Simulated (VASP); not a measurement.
# A VASP study of SrSnP (PBEsol + D3(BJ)): structure first, properties next, part 2 of 6

What structure does SrSnP take at this level, and what are its properties? The start is a computed cell from the Materials Project.

VASP 6.6.1; PBEsol with D3(BJ); plane waves and PAW (Sr_sv, Sn_d, P).

Still holding for the runs below: The k-mesh is coarse for a metal.

So far. Step 2 (Full relaxation (PBEsol + D3(BJ))): It ends with a largest force of 0.010 eV/Å and a pressure of 0.00 GPa. The relaxed cell has a = 4.260, c = 8.793 Å (conventional setting).

## 3. Second relaxation

A relaxation keeps the plane waves of the cell it began with, so it is repeated from the new cell, on a basis made for it. The mesh changes with the cell too.

INCAR reads:

```
SYSTEM = SrSnP
PREC = Accurate
ENCUT = 400
EDIFF = 1E-06
NELM = 100
ISMEAR = 0
SIGMA = 0.05
LREAL = .FALSE.
ALGO = Normal
GGA = PS
IVDW = 12
NBANDS = 35
LORBIT = 11
LWAVE = .FALSE.
LCHARG = .FALSE.
KPAR = 4
IBRION = 2
NSW = 60
ISIF = 3
EDIFFG = -0.01
```

POSCAR reads:

```
SrSnP
1.0
    4.2604852163      0.0000000000      0.0000000000
    0.0000000000      4.2604852163      0.0000000000
    0.0000000000      0.0000000000      8.7933148427
Sr Sn P
2 2 2
Direct
    0.0000000000      0.5000000000      0.6674024593
    0.5000000000      0.0000000000      0.3325975407
    0.5000000000      0.0000000000      0.9481727234
    0.0000000000      0.5000000000      0.0518272766
    0.0000000000      0.5000000000      0.3294752491
    0.5000000000      0.0000000000      0.6705247509
```

KPOINTS reads:

```
Automatic mesh
0
Gamma
5 5 3
0 0 0
```

Potentials, in the order of the species: Sr_sv, Sn_d and P (PBE family, release 64).

Launch:

```bash
> mpirun -np 4 vasp_std
```

The program printed:

```text
[banner, memory and clock lines left out]
running    4 mpi-ranks, on    1 nodes
 distrk:  each k-point on    1 cores,    4 groups
 distr:  one band on    1 cores,    1 groups

 POSCAR found type information on POSCAR SrSnP
 POSCAR found :  3 types and       6 ions
 [... a notice as in an earlier step ...]

 LDA part: xc-table for (Slater+PW92), standard interpolation
 POSCAR, INCAR and KPOINTS ok, starting setup
 FFT: planning ... GRIDC
 FFT: planning ... GRID_SOFT
 FFT: planning ... GRID
 WAVECAR not read
 entering main loop
       N       E                     dE             d eps       ncg     rms          rms(c)
DAV:   1     0.512205683172E+03    0.51221E+03   -0.24138E+04   851   0.163E+03
DAV:   2     0.445245454199E+02   -0.46768E+03   -0.45785E+03   872   0.446E+02
DAV:   3    -0.259881631725E+02   -0.70513E+02   -0.68877E+02  1198   0.164E+02
DAV:   4    -0.297006509337E+02   -0.37125E+01   -0.36938E+01  1160   0.365E+01
DAV:   5    -0.298797520656E+02   -0.17910E+00   -0.17875E+00  1472   0.641E+00    0.299E+01
DAV:   6    -0.282244076364E+02    0.16553E+01   -0.48988E+00  1183   0.110E+01    0.182E+01
DAV:   7    -0.282718494484E+02   -0.47442E-01   -0.20086E+00  1000   0.552E+00    0.318E+00
DAV:   8    -0.282202782480E+02    0.51571E-01   -0.58816E-01  1100   0.327E+00    0.127E+00
DAV:   9    -0.282193953822E+02    0.88287E-03   -0.87403E-02   986   0.117E+00    0.326E-01
DAV:  10    -0.282191743510E+02    0.22103E-03   -0.77391E-03  1309   0.446E-01    0.172E-01
DAV:  11    -0.282192778941E+02   -0.10354E-03   -0.12541E-03  1037   0.169E-01    0.636E-02
DAV:  12    -0.282192711480E+02    0.67461E-05   -0.22900E-04  1317   0.784E-02    0.379E-02
DAV:  13    -0.282192761725E+02   -0.50245E-05   -0.52112E-05   909   0.296E-02    0.101E-02
DAV:  14    -0.282192744621E+02    0.17104E-05   -0.86088E-06   840   0.165E-02    0.318E-03
DAV:  15    -0.282192746561E+02   -0.19393E-06   -0.24081E-06   704   0.650E-03
   1 F= -.30347875E+02 E0= -.30346939E+02  d E =-.303479E+02
 curvature:   0.00 expect dE= 0.000E+00 dE for cont linesearch  0.000E+00
 trial: gam= 0.00000 g(F)=  0.637E-03 g(S)=  0.181E-02 ort = 0.000E+00 (trialstep = 0.100E+01)
 search vector abs. value=  0.245E-02
 bond charge predicted
       N       E                     dE             d eps       ncg     rms          rms(c)
DAV:   1    -0.282218669241E+02   -0.25925E-02   -0.31375E-01   981   0.442E+00    0.664E-01
DAV:   2    -0.282155609479E+02    0.63060E-02   -0.21308E-02  1122   0.141E+00    0.304E-01
DAV:   3    -0.282128389805E+02    0.27220E-02   -0.51882E-03  1122   0.670E-01    0.128E-01
DAV:   4    -0.282127598104E+02    0.79170E-04   -0.10409E-03  1216   0.181E-01    0.125E-01
DAV:   5    -0.282127594420E+02    0.36844E-06   -0.90165E-05  1325   0.623E-02    0.360E-02
DAV:   6    -0.282127562774E+02    0.31646E-05   -0.40948E-05  1448   0.402E-02    0.172E-02
DAV:   7    -0.282127562829E+02   -0.55452E-08   -0.62163E-06  1013   0.184E-02
   2 F= -.30349204E+02 E0= -.30348272E+02  d E =-.132922E-02
[... from here on, the cycles between the ionic steps are left out ...]
   3 F= -.30349220E+02 E0= -.30348288E+02  d E =-.134503E-02
   4 F= -.30350190E+02 E0= -.30349258E+02  d E =-.969298E-03
   5 F= -.30350374E+02 E0= -.30349442E+02  d E =-.115339E-02
   6 F= -.30350846E+02 E0= -.30349915E+02  d E =-.472765E-03
   7 F= -.30351313E+02 E0= -.30350381E+02  d E =-.939735E-03
   8 F= -.30351508E+02 E0= -.30350575E+02  d E =-.194199E-03
   9 F= -.30351515E+02 E0= -.30350583E+02  d E =-.202020E-03
  10 F= -.30351561E+02 E0= -.30350629E+02  d E =-.459449E-04
 trial-energy change:   -0.000046  1 .order   -0.000048   -0.000056   -0.000040
 step:   2.8430(harm=  2.8430)  dis= 0.00264  next Energy=   -30.351615 (dE=-0.992E-04)
 bond charge predicted
       N       E                     dE             d eps       ncg     rms          rms(c)
DAV:   1    -0.282115609934E+02    0.17407E-02   -0.34172E-02   956   0.134E+00    0.168E-01
DAV:   2    -0.282112212141E+02    0.33978E-03   -0.20962E-03  1095   0.400E-01    0.712E-02
DAV:   3    -0.282110877508E+02    0.13346E-03   -0.31495E-04  1141   0.157E-01    0.343E-02
DAV:   4    -0.282110799990E+02    0.77518E-05   -0.49666E-05  1370   0.382E-02    0.304E-02
DAV:   5    -0.282110817055E+02   -0.17065E-05   -0.65691E-06  1242   0.135E-02    0.967E-03
DAV:   6    -0.282110827946E+02   -0.10891E-05   -0.15910E-06   603   0.859E-03    0.148E-03
DAV:   7    -0.282110829652E+02   -0.17057E-06   -0.61803E-07   462   0.635E-03
  11 F= -.30351582E+02 E0= -.30350650E+02  d E =-.668458E-04
 curvature:  -1.80 expect dE=-0.657E-04 dE for cont linesearch -0.121E-04
 trial: gam= 0.00000 g(F)=  0.502E-05 g(S)=  0.315E-04 ort =-0.243E-04 (trialstep = 0.121E+01)
 search vector abs. value=  0.365E-04
 reached required accuracy - stopping structural energy minimisation
```

Run time: 46 s. Hardware: 4 MPI ranks of Intel Xeon 6975P-C (Granite Rapids), shared host; peak memory 0.97 GiB; 3 min of CPU time.

From OUTCAR (step 3):

```text
  LATTYP: Found a simple tetragonal cell.
 ALAT       =     4.2604852163
 C/A-ratio  =     2.0639233318

 Found     12 irreducible k-points:

   dimension x,y,z NGX =    28 NGY =   28 NGZ =   60
   dimension x,y,z NGXF=    56 NGYF=   56 NGZF=  120

   ENCUT  =  400.0 eV  29.40 Ry    5.42 a.u.   6.95  6.95 14.34*2*pi/ulx,y,z

   NELECT =      58.0000    total number of electrons

 Edisp (eV)   -2.13826

 E-fermi :   5.2005

 k-point     1 :       0.0000    0.0000    0.0000
  band No.  band energies     occupation
    ...
     26       3.6008      2.00000
     27       4.6185      2.00000
     28       4.6185      2.00000
     29       5.0421      1.99999
     30       5.0421      1.99999
     31       6.0074      0.00000
     32       7.0634      0.00000
     33       7.8554      0.00000
     34       8.7083      0.00000
     35       8.9659      0.00000

 k-point     2 :       0.2000    0.0000    0.0000
  band No.  band energies     occupation
    ...
     25       3.4310      2.00000
     26       3.7521      2.00000
     27       3.7573      2.00000
     28       4.1460      2.00000
     29       5.0007      2.00000
     30       5.3470      0.00003
     31       7.0440      0.00000
     32       7.7370      0.00000
     33       7.8288      0.00000
     34       8.5931      0.00000
    ...

 Edisp (eV)   -2.14050

  Total       0.02988     0.02988     0.04619     0.00000     0.00000     0.00000
  in kB       0.30159     0.30159     0.46613     0.00000     0.00000     0.00000
  external pressure =        0.36 kB  Pullay stress =        0.00 kB

  energy-cutoff  :      400.00
  volume of cell :      158.76
      direct lattice vectors                 reciprocal lattice vectors
     4.260700870  0.000000000 -0.000000000     0.234703170  0.000000000 -0.000000000
     0.000000000  4.260700870  0.000000000     0.000000000  0.234703170  0.000000000
     0.000000000  0.000000000  8.745204251     0.000000000  0.000000000  0.114348387

 POSITION                                       TOTAL-FORCE (eV/Angst)
 -----------------------------------------------------------------------------------
      4.26070      2.13035      5.85541         0.000000      0.000000      0.003135
      2.13035      0.00000      2.88980        -0.000000      0.000000     -0.003135
      2.13035      0.00000      8.27993        -0.000000     -0.000000     -0.005825
      4.26070      2.13035      0.46528         0.000000      0.000000      0.005825
      0.00000      2.13035      2.90365        -0.000000      0.000000     -0.002876
      2.13035      0.00000      5.84156         0.000000      0.000000      0.002876
 -----------------------------------------------------------------------------------
    total drift:                                0.000000     -0.000000     -0.000000

  FREE ENERGIE OF THE ION-ELECTRON SYSTEM (eV)
  ---------------------------------------------------
  free  energy   TOTEN  =       -30.3515822623 eV

  energy  without entropy=      -30.3497178902  energy(sigma->0) =      -30.35065008

 total charge
# of ion       s       p       d       tot
------------------------------------------
    1        2.015   5.752   0.255   8.022
    2        2.015   5.752   0.255   8.022
    3        1.202   1.104   9.990  12.295
    4        1.202   1.104   9.990  12.295
    5        1.041   1.497   0.000   2.538
    6        1.041   1.497   0.000   2.538
--------------------------------------------------
tot          8.515  16.706  20.490  45.710

[... 4 parts as in an earlier step ...]

[... 7 further parts left out ...]
```

Step by step:

| step | energy less that of the first step (eV) | largest force (eV/Å) | pressure (GPa) | volume (Å³) |
| --- | --- | --- | --- | --- |
| 1 | 0.0000 | 0.0702 | -0.15 | 159.61 |
| 2 | -0.0013 | 0.1015 | 0.06 | 159.05 |
| 3 | -0.0013 | 0.1071 | 0.10 | 158.95 |
| 4 | -0.0023 | 0.0401 | 0.06 | 158.90 |
| 5 | -0.0025 | 0.0610 | 0.03 | 158.87 |
| 6 | -0.0030 | 0.0516 | -0.01 | 158.95 |
| 7 | -0.0034 | 0.0270 | -0.09 | 159.17 |
| 8 | -0.0036 | 0.0247 | 0.00 | 158.95 |
| 9 | -0.0036 | 0.0175 | -0.01 | 158.98 |
| 10 | -0.0037 | 0.0116 | 0.00 | 158.92 |
| 11 | -0.0037 | 0.0058 | 0.04 | 158.76 |

| conventional cell, symmetrised | before | after | change |
| --- | --- | --- | --- |
| a (Å) | 4.260 | 4.261 | +0.0 % |
| b (Å) | 4.260 | 4.261 | +0.0 % |
| c (Å) | 8.793 | 8.745 | -0.5 % |
| volume (Å³/atom) | 26.60 | 26.46 | -0.5 % |

The atoms that moved most (Å, as changes of fractional coordinates times the final cell):

| atom | dx | dy | dz | length |
| --- | --- | --- | --- | --- |
| P5 | 0.000 | 0.000 | 0.022 | 0.022 |
| P6 | 0.000 | 0.000 | -0.022 | 0.022 |
| Sr2 | 0.000 | 0.000 | -0.019 | 0.019 |
| Sr1 | 0.000 | 0.000 | 0.019 | 0.019 |
| Sn3 | 0.000 | 0.000 | -0.012 | 0.012 |
| Sn4 | 0.000 | 0.000 | 0.012 | 0.012 |

The relaxed structure:

```cif
data_structure
_symmetry_space_group_name_H-M 'P 1'
_symmetry_Int_Tables_number 1
_cell_length_a 4.2607
_cell_length_b 4.2607
_cell_length_c 8.7452
_cell_angle_alpha 90.000
_cell_angle_beta 90.000
_cell_angle_gamma 90.000
_cell_volume 158.76
loop_
_atom_site_label
_atom_site_type_symbol
_atom_site_fract_x
_atom_site_fract_y
_atom_site_fract_z
_atom_site_occupancy
Sr1 Sr 0.00000 0.50000 0.66956 1
Sr2 Sr 0.50000 0.00000 0.33044 1
Sn3 Sn 0.50000 0.00000 0.94680 1
Sn4 Sn 0.00000 0.50000 0.05320 1
P5 P 0.00000 0.50000 0.33203 1
P6 P 0.50000 0.00000 0.66797 1
```

Numbers from this step:

| Property | Result |
| --- | --- |
| free energy (TOTEN) | -30.35 eV |
| energy at zero smearing | -30.35 eV |
| Fermi energy | 5.200 eV |
| pressure | 0.03564 GPa |
| SCF cycles over all ionic steps | 74 |

It ends with a largest force of 0.006 eV/Å and a pressure of 0.04 GPa.

(Continued in part 3 of 6.)

[Lines on the potential files, build, host, timing and source positions are cut from VASP's logs without a mark.]

[Logs are printed without paths, hosts, clocks, repeated set-up lines and the standing remarks that a program may print on its own settings, such as how far it seeks lower states.]

[Hosts, paths, dates, database ids (printed as entryN), source tags and the programs' standing remarks are cut or masked in the printed files.]

[A measured line is paired with the nearest computed mode of its activity, which favours agreement.]

[In band tables of VASP the shares of atoms and orbitals are scaled to a sum of 1 inside the atoms' spheres.]
